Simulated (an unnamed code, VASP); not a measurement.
## Cross-check of NiSeS (2H NiSSe monolayer) between VASP and the unnamed code

One calculation is typed for both programs; each brings its own data sets. How far apart do they land? Of the first pair: The structure shown is the end of the unnamed-code relaxation below.

Program: the unnamed code. Level of theory: plane waves, with VASP 6.6.1 beside it; PBE. Results are calculated unless marked as measured.

**1. The structure**

The cell holds 3 atoms: 1 Ni, 1 S and 1 Se. Cell: a = 3.496 Å, b = 3.496 Å, c = 16.060 Å, α = 90.0°, β = 90.0°, γ = 120.0°. As first built, before any earlier steps moved the atoms or strained the cell (in the runner's words): own sheet built from covalent radii; start for a relaxation. Vacuum lies along c.

**2. The unnamed code: relaxation, PBE**

The unnamed code runs on its default PAW (the set named soft_2) files.

This run makes the geometry at which the two programs are then compared.

Input file input.yaml:

```yaml
crystal:
  lattice:
    - [3.5258803415, 0.0, 0.0]
    - [-1.7629401708, 3.0535019464, 0.0]
    - [0.0, 0.0, 16.06]
  atoms:
    - { symbol: Ni, position: [0.0, 0.0, 0.5058104441] }
    - { symbol: S, position: [0.3333333333, 0.6666666667, 0.5706225498] }
    - { symbol: Se, position: [0.3333333333, 0.6666666667, 0.4235670061] }
kpoints:
  mp_grid: { grid: [8, 8, 1] }
scf:
  occupations: { method: fermi_dirac, width: 0.05 }
  max_iter: 100
hamiltonian:
  xc: pbe
relax:
  adjacent_minimum: "off"
  f_tol: 0.01
  max_steps: 60
  cell: { fix: [c, alpha, beta] }
```

On the command line:

```
$ dft run input.yaml --threads 4 --pin off --max-ram 10240MiB --backend cpu --events-out ev --progress --plain --runs-dir out
```

Numbers of over 12 decimals in the logs are rounded to 6 here.

Output:

```text
Engine: dft, x86_64-unknown-linux-gnu
Pseudopotentials: kind: paw
Pseudopotential: Ni, paw, valence charge 18, recommended cutoff 420 eV (normal), Ni.paw
Pseudopotential: S, paw, valence charge 6, recommended cutoff 420 eV (normal), S.paw
Pseudopotential: Se, paw, valence charge 16, recommended cutoff 420 eV (normal), Se.paw
Functional definition: PBE
  parameter kappa = 0.804
  parameter beta = 0.066725
  exchange = pbe_x(kappa = kappa, mu = beta*pi^2/3)
  correlation = pbe_c(beta = beta)
Crystal: 3 atoms, lattice volume = 172.906 Å³
Basis set: ecut = 420 eV, 3311 PW (Γ), exchange–correlation on 48×48×216 points (8 copies of the dense FFT grid, shifted against one another)
Bands: 24, of which v1, the nominal top of the filled ones, is band 20 counted from 1 (19 counted from 0)
Symmetry: 6 space group operations
Space group: P3m1 (ITA 156), of the structure as read, at distance tolerance 5.6e-5 Å
k-points: 10 of 64 (time reversal used)
Non-local potential: Ni, projectors of the file, l = 0: 3, l = 1: 2, l = 2: 3, l = 3: 1
Non-local potential: S, projectors of the file, l = 0: 2, l = 1: 2, l = 2: 2
Non-local potential: Se, projectors of the file, l = 0: 2, l = 1: 2, l = 2: 3, l = 3: 1
PAW form: soft (Blöchl's): semilocal exchange-correlation on the pseudo side does not see the compensation charge
PAW one-centre angular grid: Ni, 590 points (default); XC on 64 Gauss nodes
PAW one-centre angular grid: S, 110 points (default); XC on 64 Gauss nodes
PAW one-centre angular grid: Se, 590 points (default); XC on 64 Gauss nodes
Initial density: superposition of atomic densities (neutral atoms: chi_scale 0, normalization atom), corrected by the library's trained network
Initial wavefunctions: pseudopotential atomic-orbital guess
Functional: x = pbe(κ = 0.804, μ = 0.219515), c = pbe(β = 0.066725)
SCF iter   1: F=—  HF=-12211.033280 eV  |F-HF|=—  |Δ(HF+E_count)|=         —  Δρ=8.05e-3  dr2=1.19e-1  ethr=1.77e-3  ⟨swp⟩=8.1  Hψ=1199  notcnv=0
preconditioner: auto → LDOS  [metal: Δε(μ)=0.115 eV  Ē_g=8.036 eV  σ=0.050 eV  W_gap=0.43  n_scr=28 (ndim 8)  ℏωp=13.2 eV  f_vac=0.654  D(μ)=2.19/eV (n_scr^D=6)  β→1.0]
SCF iter   2: F=—  HF=-12211.026843 eV  |F-HF|=—  |Δ(HF+E_count)|=   6.44e-3  Δρ=2.49e-3  dr2=2.34e-2  ethr=2.96e-4  ⟨swp⟩=3.0  Hψ=457  notcnv=0
SCF iter   3: F=—  HF=-12211.028831 eV  |F-HF|=—  |Δ(HF+E_count)|=   1.99e-3  Δρ=4.00e-3  dr2=2.01e-2  ethr=5.84e-5  ⟨swp⟩=2.9  Hψ=463  notcnv=0
SCF iter   4: F=—  HF=-12211.025299 eV  |F-HF|=—  |Δ(HF+E_count)|=   3.53e-3  Δρ=3.56e-4  dr2=1.08e-4  ethr=5.02e-5  ⟨swp⟩=2.4  Hψ=366  notcnv=0
SCF iter   5: F=—  HF=-12211.026008 eV  |F-HF|=—  |Δ(HF+E_count)|=   7.09e-4  Δρ=2.80e-4  dr2=1.15e-4  ethr=2.71e-7  ⟨swp⟩=2.2  Hψ=405  notcnv=0
SCF iter   6: F=—  HF=-12211.026143 eV  |F-HF|=—  |Δ(HF+E_count)|=   1.35e-4  Δρ=2.63e-5  dr2=1.84e-6  ethr=2.71e-7  ⟨swp⟩=1.5  Hψ=274  notcnv=0
SCF iter   7: F=—  HF=-12211.026149 eV  |F-HF|=—  |Δ(HF+E_count)|=   5.54e-6  Δρ=1.40e-5  dr2=2.49e-7  ethr=4.60e-9  ⟨swp⟩=2.2  Hψ=355  notcnv=0
SCF iter   8: F=-12211.026149 eV  HF=-12211.026149 eV  |F-HF|=4.16e-8  |Δ(HF+E_count)|=   7.19e-7  Δρ=7.64e-6  dr2=6.49e-8  ethr=2.50e-10  ⟨swp⟩=5.0  Hψ=986  notcnv=0
SCF 1 converged in 8 iterations: F = -12211.026149 eV  dr2 = 6.49e-8
  greatest PAW one-centre occupation: 1.001 electrons in one spin orbital (limit 2), on the Ni atom at site 0 (counted from 0), in its partial waves of l = 1
relax step   1: F+E_penalty+E_count = -12211.02614929 eV  Δ(F+E_penalty+E_count) = +0.000e0 eV  max|allowed force component| = 4.351e-2 eV/Å  Δτ_max = 0.0000 Å  P = +0.002 GPa  Ω = 172.906 Å³  fix = [c, alpha, beta]  reactions: c +0.092 GPa  (8 SCF iters, dr2 threshold 1.00e-7 eV, accepted)
[...]
relax step   3: F+E_penalty+E_count = -12211.02737935 eV  Δ(F+E_penalty+E_count) = -1.004e-3 eV  max|allowed force component| = 3.216e-2 eV/Å  Δτ_max = 0.0161 Å  P = +0.051 GPa  Ω = 170.224 Å³  energy of the carried Pulay correction = +1.178e-4 eV  fix = [c, alpha, beta]  reactions: c +0.058 GPa  (7 SCF iters, dr2 threshold 8.71e-8 eV, accepted)
[...]
relax step   4: F+E_penalty+E_count = -12211.02742954 eV  Δ(F+E_penalty+E_count) = -5.019e-5 eV  max|allowed force component| = 2.046e-2 eV/Å  Δτ_max = 0.0038 Å  P = -0.026 GPa  Ω = 170.157 Å³  energy of the carried Pulay correction = +1.208e-4 eV  fix = [c, alpha, beta]  reactions: c -0.027 GPa  (5 SCF iters, dr2 threshold 6.47e-8 eV, accepted)
[...]
relax step   5: F+E_penalty+E_count = -12211.02746165 eV  Δ(F+E_penalty+E_count) = -3.211e-5 eV  max|allowed force component| = 1.151e-2 eV/Å  Δτ_max = 0.0007 Å  P = +0.002 GPa  Ω = 170.046 Å³  energy of the carried Pulay correction = +1.257e-4 eV  fix = [c, alpha, beta]  reactions: c -0.000 GPa  (4 SCF iters, dr2 threshold 2.62e-8 eV, accepted)
[...]
relax step   6: F+E_penalty+E_count = -12211.02747732 eV  Δ(F+E_penalty+E_count) = -1.567e-5 eV  max|allowed force component| = 1.285e-4 eV/Å  Δτ_max = 0.0016 Å  P = -0.001 GPa  Ω = 170.012 Å³  energy of the carried Pulay correction = +1.272e-4 eV  fix = [c, alpha, beta]  reactions: c -0.002 GPa  (7 SCF iters, dr2 threshold 8.28e-9 eV, accepted)
[...]
relax step   7: F+E_penalty+E_count = -12211.02734933 eV  Δ(F+E_penalty+E_count) = +1.280e-4 eV  max|allowed force component| = 8.754e-5 eV/Å  Δτ_max = 0.0000 Å  P = -0.000 GPa  Ω = 170.012 Å³  fix = [c, alpha, beta]  reactions: c -0.001 GPa  stress off target by 6.84e-5 GPa on what of the cell is left free  SCF on the basis re-selected at this cell (its energy is not comparable with the rows above)  (7 SCF iters)
basis re-selected at this cell: Δ(F+E_penalty+E_count) = +1.280e-4 eV, ΔP = +0.001 GPa vs the last step (what re-selecting the basis moved, of the pressure what is left beyond the Pulay correction that the steps carried, after the strain that the cell walked since its last selection, with what the two solves' SCF thresholds leave and, on support functions, any second-order correction that the steps lacked; it is no m [...]
SCF converged after 7 iterations
Free energy (F): -12211.027349 eV
Harris-Foulkes:  -12211.027349 eV  (|F-HF|=1.26e-10)
Internal energy: -12211.007218 eV  (E = F + TS)
E sigma→0 (E₀):  -12211.017284 eV
Entropy (-TS):   -0.020131 eV (-6.710 meV/atom)
Fermi energy:    0.443149 eV
--- Per-component energies (eV) ---
  E_band       = -1179.331010
  E_kinetic    = 506.463761
  E_local      = -29632.441167  (includes V_loc(G=0)·N_el)
  E_nonlocal   = 73.314632
  E_hartree    = 14241.977914
  E_xc         = -284.626347
  E_vxc        = -293.010894  (∫ρ·V_xc dr)
  E_paw        = -4144.787607  (= ΣΔE_a)
  E_vpaw       = -317.613198  (= ΣTr[D̂ρ^β])
  E_aug_tail   = -0.000056  (compensation charges beyond the density's cutoff)
  E_ewald      = 7029.091652
  E_smearing   = -0.020131  (= −TS)
  E_closure    = -0.000000  (closes the sum)
  Σ components = -12211.027349   (vs F -12211.027349, Δ=0.00e0)
--- Forces (eV/Å), atoms counted from 1 ---
  atom   1  Ni     0.00000000    -0.00000000     0.00008209
  atom   2  S      0.00000000     0.00000000     0.00000558
  atom   3  Se    -0.00000000     0.00000000    -0.00008747
  max |Σ_I F_I| component: 2.01e-7 eV/Å
--- Stress (GPa, compression-positive) ---
        0.000068      -0.000000       0.000000
       -0.000000       0.000068       0.000000
        0.000000       0.000000      -0.000692
  P = ⅓ Tr σ = -0.0002 GPa (-0.002 kbar)
--- Relaxed structure (6 steps of the walk, 6 accepted, 1 SCFs on fresh bases) ---
  F+E_penalty+E_count = -12211.02734933 eV   max|allowed force component| = 8.754e-5 eV/Å   (the final SCF, on the basis selected at the relaxed cell)
  cell:  # Å, volume = 170.0121 Å³
    - [3.496244, 2.862481419754781e-11, 0]
    - [-1.748122, 3.027836, 0]
    - [0, 0, 16.06]
  atoms:
    - { symbol: Ni, position: [0, -3.700743415524895e-17, 0.506088] }
    - { symbol: S, position: [0.333333, 0.666667, 0.571778] }
    - { symbol: Se, position: [0.333333, 0.666667, 0.422133] }
```

It took 5.8 s on 4 threads of Intel Xeon Platinum 8488C (Sapphire Rapids), shared host; peak memory 0.52 GiB.

**3. VASP: single point, PBE, cell relaxed in part, pair 1**

The same cell, functional, mesh and smearing now go to VASP, with its own data sets.

Lines of VASP's logs that name or quote its potential files are left out.

Input file INCAR:

```
SYSTEM = NiSeS
PREC = Accurate
ENCUT = 600
EDIFF = 1E-06
NELM = 120
ISMEAR = -1
SIGMA = 0.05
LREAL = .FALSE.
ALGO = Normal
GGA = PE
NBANDS = 17
LASPH = .TRUE.
LORBIT = 11
LWAVE = .FALSE.
LCHARG = .FALSE.
ISIF = 2
GGA_COMPAT = .FALSE.
```

Input file POSCAR:

```
NiSeS
1.0
    3.4962443147      0.0000000000      0.0000000000
   -1.7481221574      3.0278363943      0.0000000000
    0.0000000000      0.0000000000     16.0600000000
Ni S Se
1 1 1
Direct
    0.0000000000      0.0000000000      0.5060881349
    0.3333333333      0.6666666667      0.5717784187
    0.3333333333      0.6666666667      0.4221334464
```

Input file KPOINTS:

```
Automatic mesh
0
Gamma
8 8 1
0 0 0
```

Potentials, in the order of the species: Ni, S and Se (PBE family, release 64).

On the command line:

```
$ mpirun -np 1 vasp_std
```

Output:

```text
[banner, memory and clock lines left out]
running    1 mpi-ranks, on    1 nodes
 distrk:  each k-point on    1 cores,    1 groups
 distr:  one band on    1 cores,    1 groups

 POSCAR found type information on POSCAR NiS Se
 POSCAR found :  3 types and       3 ions
 LDA part: xc-table for (Slater+PW92), standard interpolation
 POSCAR, INCAR and KPOINTS ok, starting setup
 FFT: planning ... GRIDC
 FFT: planning ... GRID_SOFT
 FFT: planning ... GRID
 WAVECAR not read
 entering main loop
       N       E                     dE             d eps       ncg     rms          rms(c)
DAV:   1     0.157855330046E+03    0.15786E+03   -0.88873E+03   340   0.114E+03
DAV:   2     0.291568835552E+01   -0.15494E+03   -0.14929E+03   460   0.237E+02
DAV:   3    -0.142058000423E+02   -0.17121E+02   -0.16879E+02   367   0.842E+01
DAV:   4    -0.147171830419E+02   -0.51138E+00   -0.51005E+00   446   0.171E+01
DAV:   5    -0.147294344534E+02   -0.12251E-01   -0.12250E-01   479   0.245E+00    0.158E+01
DAV:   6    -0.209389527782E+02   -0.62095E+01   -0.69382E+01   355   0.139E+02    0.274E+01
DAV:   7    -0.145938339283E+02    0.63451E+01   -0.80037E+00   422   0.733E+01    0.119E+01
DAV:   8    -0.136995961961E+02    0.89424E+00   -0.10841E+01   492   0.753E+01    0.835E+00
DAV:   9    -0.132930452158E+02    0.40655E+00   -0.40568E+00   460   0.278E+01    0.179E+00
DAV:  10    -0.132793193453E+02    0.13726E-01   -0.17922E-01   450   0.389E+00    0.108E+00
DAV:  11    -0.132769750281E+02    0.23443E-02   -0.85334E-03   462   0.718E-01    0.870E-01
DAV:  12    -0.132709698210E+02    0.60052E-02   -0.72654E-03   475   0.896E-01    0.438E-01
DAV:  13    -0.132684259623E+02    0.25439E-02   -0.46229E-03   458   0.533E-01    0.129E-01
DAV:  14    -0.132680919601E+02    0.33400E-03   -0.48081E-04   416   0.147E-01    0.561E-02
[...]
DAV:  18    -0.132680457486E+02   -0.80555E-04   -0.24493E-05   434   0.464E-02    0.113E-02
DAV:  19    -0.132680944198E+02   -0.48671E-04   -0.57800E-06   407   0.231E-02    0.117E-02
DAV:  20    -0.132681469308E+02   -0.52511E-04   -0.33272E-06   344   0.221E-02    0.343E-03
DAV:  21    -0.132681804718E+02   -0.33541E-04   -0.18148E-06   328   0.887E-03    0.211E-03
DAV:  22    -0.132681931095E+02   -0.12638E-04   -0.94497E-07   327   0.789E-03    0.113E-03
DAV:  23    -0.132681945519E+02   -0.14424E-05   -0.82971E-08   324   0.238E-03    0.789E-04
DAV:  24    -0.132681955718E+02   -0.10199E-05   -0.41408E-08   317   0.188E-03    0.456E-04
DAV:  25    -0.132681958174E+02   -0.24562E-06   -0.15066E-08   322   0.966E-04
   1 F= -.13268196E+02 E0= -.13258349E+02  d E =-.196944E-01
```

Hardware: 1 MPI rank of Intel Xeon Platinum 8488C (Sapphire Rapids), shared host.

OUTCAR, selected parts (step 3):

```text
ion  position               nearest neighbor table
   1  0.000  0.000  0.506-   2 2.28   2 2.28   2 2.28   3 2.43   3 2.43   3 2.43
   2  0.333  0.667  0.572-   1 2.28   1 2.28   1 2.28   3 2.40
   3  0.333  0.667  0.422-   2 2.40   1 2.43   1 2.43   1 2.43

  LATTYP: Found a hexagonal cell.
 ALAT       =     3.4962443147
 C/A-ratio  =     4.5935004978

 Subroutine GETGRP returns: Found  6 space group operations
 (whereof  6 operations were pure point group operations)

The static configuration has the point symmetry C_3v.

 Found     10 irreducible k-points:

   k-points           NKPTS =     10   k-points in BZ     NKDIM =     10   number of bands    NBANDS=     17

   dimension x,y,z NGX =    28 NGY =   28 NGZ =  128
   dimension x,y,z NGXF=    56 NGYF=   56 NGZF=  256

   ENCUT  =  600.0 eV  44.10 Ry    6.64 a.u.   6.98  6.98 32.08*2*pi/ulx,y,z

   NELECT =      22.0000    total number of electrons

 k-points in reciprocal lattice and weights: Automatic mesh
   0.00000000  0.00000000  0.00000000       0.016
   0.12500000  0.00000000  0.00000000       0.094
   0.25000000  0.00000000  0.00000000       0.094
   0.37500000  0.00000000  0.00000000       0.094
   0.50000000  0.00000000  0.00000000       0.047
   0.12500000  0.12500000  0.00000000       0.094
   0.25000000  0.12500000  0.00000000       0.188
   0.37500000  0.12500000  0.00000000       0.188
   0.25000000  0.25000000  0.00000000       0.094
   0.37500000  0.25000000  0.00000000       0.094

 average (electrostatic) potential at core
       1 -92.8542       2 -93.8389       3 -60.5627

 E-fermi :  -0.9401

 k-point     1 :       0.0000    0.0000    0.0000
  band No.  band energies     occupation
    ...
      5      -5.3643      2.00000
      6      -4.0080      2.00000
      7      -4.0080      2.00000
      8      -2.8452      2.00000
      9      -1.3029      1.99859
     10      -0.6002      0.00223
     11      -0.6002      0.00223
     12      -0.3334      0.00001
     13      -0.3334      0.00001
     14       2.2339      0.00000
    ...

 k-point     2 :       0.1250    0.0000    0.0000
  band No.  band energies     occupation
    ...
      7      -4.1130      2.00000
      8      -2.9103      2.00000
      9      -1.3386      1.99931
     10      -1.2423      1.99526
     11      -0.9213      0.81373
     12      -0.7898      0.09414
     13      -0.2981      0.00001
     14       2.8365      0.00000
     15       3.2098      0.00000
     16       3.5818      0.00000
    ...

 k-point     3 :       0.2500    0.0000    0.0000
  band No.  band energies     occupation
    ...
      7      -4.3346      2.00000
      8      -3.1631      2.00000
      9      -2.1322      2.00000
     10      -2.0119      2.00000
     11      -1.5880      2.00000
     12      -0.4792      0.00020
     13      -0.2238      0.00000
     14       3.4278      0.00000
     15       3.7385      0.00000
     16       4.2558      0.00000
    ...

  Total        0.0394807      0.0394807     -0.0906564     -0.0000000      0.0000000      0.0000000
  in kB        0.3720619      0.3720619     -0.8543374     -0.0000000      0.0000000      0.0000000
  external PRESSURE =      -0.0367378 kB  Pullay stress =       0.0000000 kB

  energy-cutoff  :      600.00
  volume of cell :      170.01
      direct lattice vectors                 reciprocal lattice vectors
     3.496244315  0.000000000  0.000000000     0.286021202  0.165134418  0.000000000
    -1.748122157  3.027836394  0.000000000     0.000000000  0.330268835  0.000000000
     0.000000000  0.000000000 16.060000000     0.000000000  0.000000000  0.062266501

 POSITION                                       TOTAL-FORCE (eV/Angst)
 -----------------------------------------------------------------------------------
      0.00000      0.00000      8.12778        -0.000000      0.000000      0.016296
     -0.00000      2.01856      9.18276        -0.000000      0.000000     -0.042669
     -0.00000      2.01856      6.77946         0.000000     -0.000000      0.026373
 -----------------------------------------------------------------------------------
    total drift:                                0.000000     -0.000000     -0.000237

  FREE ENERGIE OF THE ION-ELECTRON SYSTEM (eV)
  ---------------------------------------------------
  free  energy   TOTEN  =       -13.2681958174 eV

  energy  without entropy=      -13.2485014562  energy(sigma->0) =      -13.25834864

 total charge
# of ion       s       p       d       tot
------------------------------------------
    1        0.425   0.543   8.413   9.382
    2        1.366   2.237   0.000   3.603
    3        1.492   2.199   0.067   3.758
--------------------------------------------------
tot          3.283   4.980   8.480  16.743

[... 3 further parts left out ...]
```

This run has no spin polarisation, so a moment on Ni, if there is one, isn't seen.

**4. Differences**

Known differences besides the potentials themselves: the data sets hold 40 valence electrons in the unnamed code (on its default PAW (the set named soft_2) files) and 22 in VASP; the cutoff is 420 eV in the unnamed code and 600 eV in VASP; the unnamed code's pressure holds a Pulay correction, VASP's none. Total energies have different zeros and are not compared.

Both answers:

```
      quantity  unnamed  VASP  difference
pressure (GPa)    0.00  0.00        0.00
```

The largest component of a force difference here is 43 meV/Å. Where the cell holds vacuum, a pressure given here is an average over it and none of the material.

**5. The unnamed code: relaxation, PBE**

The two programs are compared at the cell with which this relaxation starts, whose forces are those of its first step.

The structure compared here is the start of the unnamed-code relaxation; VASP solves that cell, so the two are compared at the walk's first step.

Input file input.yaml:

```yaml
crystal:
  lattice:
    - [3.01301, 0.0, 0.0]
    - [-1.506505, 2.609343, 0.0]
    - [0.0, 0.0, 16.06]
  atoms:
    - { symbol: Ni, position: [0.0, 0.0, 0.50462408] }
    - { symbol: S, position: [0.33333333, 0.66666667, 0.59290992] }
    - { symbol: Se, position: [0.33333333, 0.66666667, 0.402466] }
kpoints:
  mp_grid: { grid: [7, 7, 1] }
scf:
  occupations: { method: fermi_dirac, width: 0.05 }
  max_iter: 100
hamiltonian:
  xc: pbe
relax:
  adjacent_minimum: "off"
  f_tol: 0.05
  max_steps: 40
  cell: { fix: [c, alpha, beta] }
```

On the command line:

```
$ dft run input.yaml --threads 4 --pin off --max-ram 10240MiB --backend cpu --events-out ev --progress --plain --runs-dir out
```

Output:

```text
[...]
Crystal: 3 atoms, lattice volume = 126.263 Å³
Basis set: ecut = 420 eV, 2405 PW (Γ), exchange–correlation on 48×48×216 points (8 copies of the dense FFT grid, shifted against one another)
Bands: 24, of which v1, the nominal top of the filled ones, is band 20 counted from 1 (19 counted from 0)
Symmetry: 6 space group operations
[...]
k-points: 8 of 49 (time reversal used)
[...]
P = ⅓ Tr σ = 0.0020 GPa (0.020 kbar)
--- Relaxed structure (13 steps of the walk, 11 accepted, 2 SCFs on fresh bases) ---
[...]
cell:  # Å, volume = 172.9065 Å³
    - [3.525880, 1.8980019705760948e-17, 0]
    - [-1.762940, 3.053502, 0]
    - [0, 0, 16.06]
  atoms:
    - { symbol: Ni, position: [-3.630537565343098e-17, -2.4671622953265837e-17, 0.505810] }
    - { symbol: S, position: [0.333333, 0.666667, 0.570623] }
    - { symbol: Se, position: [0.333333, 0.666667, 0.423567] }
[key lines of the parts left out:]
SCF converged after 9 iterations
Free energy (F): -12211.029702 eV
Fermi energy:    0.451039 eV
```

It took 12 s on 4 threads of Intel Xeon Platinum 8488C (Sapphire Rapids), shared host; peak memory 0.52 GiB.

(Part 1 of 2 ends here.)

[Lines on the potential files, build, host, timing and source positions are cut from VASP's logs without a mark.]

[Logs are printed without paths, hosts, clocks, repeated set-up lines and the standing remarks that a program may print on its own settings, such as how far it seeks lower states.]

[Hosts, paths, dates, database ids (printed as entryN), source tags and the programs' standing remarks are cut or masked in the printed files.]

[VASP runs that did not converge can be left out without a line of their own.]
